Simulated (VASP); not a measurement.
# NiRh2 in VASP: single point with PBEsol

Aim: the single point of NiRh2 with PBEsol.

Program: VASP 6.6.1. These are calculated values, not measurements. Logs are shortened: lines on timing, memory, paths and dates and some standing lists are left out, and cuts for length are marked.

### Step 1. The cell of the first run

The cell holds a slab with vacuum, 3 atoms: a = 2.630 Å, b = 2.630 Å, c = 18.257 Å, α = 90.00°, β = 90.00°, γ = 120.00°.

### Step 2. Single point, PBEsol, collinear spin, ferromagnetic start

INCAR

```
PREC = Accurate
ENCUT = 520
EDIFF = 1E-6
ISMEAR = -1
SIGMA = 0.1
LREAL = F
LASPH = T
NELM = 150
ALGO = Normal
ISIF = 2
LWAVE = F
LCHARG = F
ISPIN = 2
MAGMOM = 0 0 0.7
LORBIT = 11
LMAXMIX = 4
GGA = PS
NBANDS = 31
```

KPOINTS

```
Automatic mesh
0
Gamma
  14 14 1
```

POSCAR

```
NiRh2
1.0
    2.6302857000      0.0000000000      0.0000000000
   -1.3151433400      2.2778943600      0.0000000000
    0.0000000000      0.0000000000     18.2567360000
Rh Ni
2 1
Direct
    0.0000000000      0.0000000000      0.3834200000
    0.6666670000      0.3333330000      0.5034550000
    0.3333330000      0.6666670000      0.6165800000
```

Potentials or basis: VASP PAW PBE potentials, release 64 (Rh_pv, Ni).

Run with:

```sh
> cat potpaw_PBE.64/Rh_pv/POTCAR potpaw_PBE.64/Ni/POTCAR > POTCAR
> mpirun -np 1 vasp_std > vasp.out
```

OUTCAR:

```text
PREC = Accurate
   ENCUT = 520
   EDIFF = 1E-6
   ISMEAR = -1
   LREAL = F
   LASPH = T
   NELM = 150
   ISIF = 2
   ISPIN = 2
   LORBIT = 11
   GGA = PS

 ion  position               nearest neighbor table
   1  0.000  0.000  0.383-   2 2.67   2 2.67   2 2.67
   2  0.667  0.333  0.503-   3 2.56   3 2.56   3 2.56   1 2.67   1 2.67   1 2.67
   3  0.333  0.667  0.617-   2 2.56   2 2.56   2 2.56

  LATTYP: Found a hexagonal cell.
 ALAT       =     2.6302857000
 C/A-ratio  =     6.9409707090

  Lattice vectors:

 A1 = (   2.6302857000,   0.0000000000,   0.0000000000)
 A2 = (  -1.3151433400,   2.2778943600,   0.0000000000)
 A3 = (   0.0000000000,   0.0000000000,  18.2567360000)

Analysis of symmetry for initial positions (statically):
=====================================================================
 Subroutine PRICEL returns:
 Original cell was already a primitive cell.

 Routine SETGRP: Setting up the symmetry group for a
 hexagonal supercell.

 Subroutine GETGRP returns: Found  6 space group operations
 (whereof  6 operations were pure point group operations)
 out of a pool of 24 trial point group operations.

The static configuration has the point symmetry C_3v.

Analysis of symmetry for dynamics (positions and initial velocities):
=====================================================================
 Subroutine PRICEL returns:
 Original cell was already a primitive cell.

 Routine SETGRP: Setting up the symmetry group for a
 hexagonal supercell.

 Subroutine GETGRP returns: Found  6 space group operations
 (whereof  6 operations were pure point group operations)
 out of a pool of 24 trial point group operations.

The dynamic configuration has the point symmetry C_3v.

Analysis of structural, dynamic, and magnetic symmetry:
=====================================================================
 Subroutine PRICEL returns:
 Original cell was already a primitive cell.

 Routine SETGRP: Setting up the symmetry group for a
 hexagonal supercell.

 Subroutine GETGRP returns: Found  6 space group operations
 (whereof  6 operations were pure point group operations)
 out of a pool of 24 trial point group operations.

The overall configuration has the point symmetry C_3v.

 Subroutine INISYM returns: Found  6 space group operations
 (whereof  6 operations are pure point group operations),
 and found     1 'primitive' translations

----------------------------------------------------------------------------------------
[... 117 lines left out ...]
  Thomas-Fermi vector in A             =   2.307144
   LORBIT       =     11    0 simple, 1 ext, 2 COOP (PROOUT), +10 PAW based schemes
   GGA     = PS    functional components
   LHFCALC =     F    Hartree Fock is set to
   AEXX    =    0.0000 exact exchange contribution
   IVDW    =     0    specifies the selected vdW correction
   LEPSILON=     F    determine dielectric tensor
   LRPA    =     F    only Hartree local field effects (RPA)
 spin polarized calculation
  energy-cutoff  :      520.00
  volume of cell :      109.39
 maximum number of plane-waves:      2991
 NGX is ok and might be reduce to    20
   NGX =  9   NGY =  9   NGZ = 67

 number of electron      39.9999994 magnetization       0.9388926

 Free energy of the ion-electron system (eV)
  ---------------------------------------------------
  ext. energy  EPLUGINS =         0.00000000
  ---------------------------------------------------
  free energy    TOTEN  =       -20.54272164 eV

  energy without entropy =      -20.36084058  energy(sigma->0) =      -20.45178111

 E-fermi :   0.5810     XC(G=0):  -5.8861

 val. band max:        0.5778768247   @ k =   0.2857   0.0714   0.0000
 cond. band min:       0.5820024738   @ k =   0.3571   0.0714   0.0000
 fundamental gap:      0.0041256492
 Fermi energy:         0.5810471403

 spin component 1

 k-point     1 :       0.0000    0.0000    0.0000
  band No.  band energies     occupation
      1     -46.3026      1.00000
      2     -45.8775      1.00000
      3     -45.8775      1.00000
      4     -45.6784      1.00000
      5     -45.5175      1.00000
      6     -45.5175      1.00000
[... 805 lines left out ...]
     30      12.4582      0.00000
     31      13.1281      0.00000
 Fermi energy:         0.5810471403

 spin component 2

 k-point     1 :       0.0000    0.0000    0.0000
  band No.  band energies     occupation
      1     -46.1190      1.00000
      2     -45.7246      1.00000
      3     -45.7246      1.00000
      4     -45.5740      1.00000
      5     -45.4680      1.00000
      6     -45.4680      1.00000
[... 805 lines left out ...]
     30      12.5229      0.00000
     31      13.1787      0.00000

------------------------ aborting loop because EDIFF is reached ----------------------------------------

  FORCE on cell =-STRESS in cart. coord.  units (eV):
  Direction    XX          YY          ZZ          XY          YZ          ZX
  --------------------------------------------------------------------------------------
  -------------------------------------------------------------------------------------
  Total       -2.0331561     -2.0331564     -1.4300252      0.0000004     -0.0000000      0.0000000
  in kB      -29.7797932    -29.7797964    -20.9456877      0.0000064     -0.0000000      0.0000000
  external PRESSURE =     -26.8350925 kB  Pullay stress =       0.0000000 kB

 VOLUME and BASIS-vectors are now :
 -----------------------------------------------------------------------------
  energy-cutoff  :      520.00
  volume of cell :      109.39
      direct lattice vectors                 reciprocal lattice vectors
     2.630285700  0.000000000  0.000000000     0.380186837  0.219501042  0.000000000
    -1.315143340  2.277894360  0.000000000     0.000000000  0.439001921  0.000000000
     0.000000000  0.000000000 18.256736000     0.000000000  0.000000000  0.054774304

 POSITION                                       TOTAL-FORCE (eV/Angst)
 -----------------------------------------------------------------------------------
      0.00000      0.00000      7.00000         0.000000     -0.000000      0.273795
      1.31514      0.75930      9.19145        -0.000000      0.000000      0.119881
     -0.00000      1.51860     11.25674         0.000000     -0.000000     -0.393675
 -----------------------------------------------------------------------------------
    total drift:                               -0.001245      0.000720      0.000498

  FREE ENERGIE OF THE ION-ELECTRON SYSTEM (eV)
  ---------------------------------------------------
  free  energy   TOTEN  =       -20.5427216377 eV

  energy  without entropy=      -20.3608405818  energy(sigma->0) =      -20.45178111

 total charge

# of ion       s       p       d       tot
------------------------------------------
    1        0.411   6.246   7.094  13.751
    2        0.419   6.322   7.093  13.835
    3        0.454   0.337   8.292   9.082
--------------------------------------------------
tot          1.284  12.905  22.479  36.668

 magnetization (x)

# of ion       s       p       d       tot
------------------------------------------
    1        0.001   0.001   0.076   0.077
    2       -0.001  -0.003   0.210   0.206
    3       -0.001  -0.009   0.663   0.653
--------------------------------------------------
tot         -0.001  -0.011   0.948   0.937
```

stdout:

```text
POSCAR found type information on POSCAR RhNi
 POSCAR found :  2 types and       3 ions
 scaLAPACK will be used
 -----------------------------------------------------------------------------
|                                                                             |
|                                                                             |
|     You enforced a specific xc type in the INCAR file but a different       |
|     I HOPE YOU KNOW WHAT YOU ARE DOING!                                     |
|                                                                             |
 -----------------------------------------------------------------------------

 LDA part: xc-table for (Slater+PW92), standard interpolation
 POSCAR, INCAR and KPOINTS ok, starting setup
 FFT: planning ... GRIDC
 FFT: planning ... GRID_SOFT
 FFT: planning ... GRID
 WAVECAR not read
 entering main loop
```

Run time: 4.1 min. Hardware: 1 thread of Intel Xeon 6975P-C (Granite Rapids), shared host; peak memory 0.34 GiB.

What came out:

```
Free energy                                           : -20.5427 eV
Largest force                                         : 0.394 eV/Å
Net moment                                            : 0.94 μB per cell
Site moments                                          : Rh +0.08, +0.21; Ni +0.65 μB
Valence electrons inside the program's atomic spheres : Rh 13.75, 13.84; Ni 9.08
```

Forces on the atoms (eV/Å):
```
Rh   0.000  0.000  0.274
Rh   0.000  0.000  0.120
Ni   0.000  0.000 -0.394
```

Caveat: the PAW data sets were made with another functional, which shifts forces and pressure a little.
